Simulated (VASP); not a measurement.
All values below come from PBEsol GGA, VASP's PBE PAW potentials (set 64) (plane waves; VASP).

VASP input:

File KPOINTS_OPT:
```
k-points along high-symmetry lines
8
Line-mode
Reciprocal
  0.000000   0.000000   0.000000 ! GAMMA
  0.500000   0.500000   0.500000 ! T

  0.500000   0.500000   0.500000 ! T
  0.815724   0.184276   0.500000 ! H_2

  0.500000  -0.184276   0.184276 ! H_0
  0.500000   0.000000   0.000000 ! L

  0.500000   0.000000   0.000000 ! L
  0.000000   0.000000   0.000000 ! GAMMA

  0.000000   0.000000   0.000000 ! GAMMA
  0.342138  -0.342138   0.000000 ! S_0

  0.657862   0.000000   0.342138 ! S_2
  0.500000   0.000000   0.500000 ! F

  0.500000   0.000000   0.500000 ! F
  0.000000   0.000000   0.000000 ! GAMMA
```

**POSCAR**
```
Sr(Ag2Sb)2
1
    2.3755950000     1.3715500000     8.4391070000
   -2.3755950000     1.3715500000     8.4391070000
    0.0000000000    -2.7431010000     8.4391070000
Sr Ag Sb
1 4 2
Direct
  0.0000000000   0.0000000000   0.0000000000
  0.8571170000   0.8571170000   0.8571170000
  0.1428830000   0.1428830000   0.1428830000
  0.5641830000   0.5641830000   0.5641830000
  0.4358170000   0.4358170000   0.4358170000
  0.7452970000   0.7452970000   0.7452970000
  0.2547030000   0.2547030000   0.2547030000
```

File KPOINTS:
```
Automatic
0
G
4 4 4
```

INCAR:
```
# general
SYSTEM =Sr(Ag2Sb)2
PREC   =Accurate
ENCUT  =300
LREAL  =.False.
LASPH  =.True.

# electronic loop
EDIFF  =1E-6
NELM   =100
ALGO   =Normal
LMAXMIX=4

# smearing
ISMEAR =0
SIGMA  =0.1

# functional
GGA    =PS

# ions
ISIF   =2

# output
LWAVE  =.False.
LCHARG =.False.
```

POTCAR, in this order: Sr_sv Ag Sb (PBE.64 set). Program: vasp_std.

Task: What will the output report for the number of irreducible k-points (NKPTS), largest plane-wave count, number of space-group operations, FFT grid (NGX, NGY, NGZ)?

Result: 
The number of irreducible k-points (NKPTS) is 13 and the largest plane-wave count is 1973. The number of space-group operations is 12 and the FFT grid (NGX, NGY, NGZ) is 50 × 50 × 50.

The structure comes from a computed database's Ag4SrSb2 entry (R-3m); how it stands against other phases isn't given here. The cell was not relaxed at this level.
